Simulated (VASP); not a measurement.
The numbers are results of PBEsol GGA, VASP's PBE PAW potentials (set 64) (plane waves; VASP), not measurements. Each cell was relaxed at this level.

Without a dispersion term in the relaxation, distances and binding between the weakly bound layers, chains or molecules are unreliable, and so is what depends on them.

Which of these has an unstable (imaginary) mode at Γ?
(A) Zn3CdSe4, P-43m (215)
(B) SnS2, P6_3mc (186)
(C) Sn3Sb, Pm-3m (221)
(D) FeSi, P2_13 (198)

C, Sn3Sb, Pm-3m (221). Its optical Γ-point modes are 71i (×3), 31i (×3), 61 (×3) cm⁻¹.
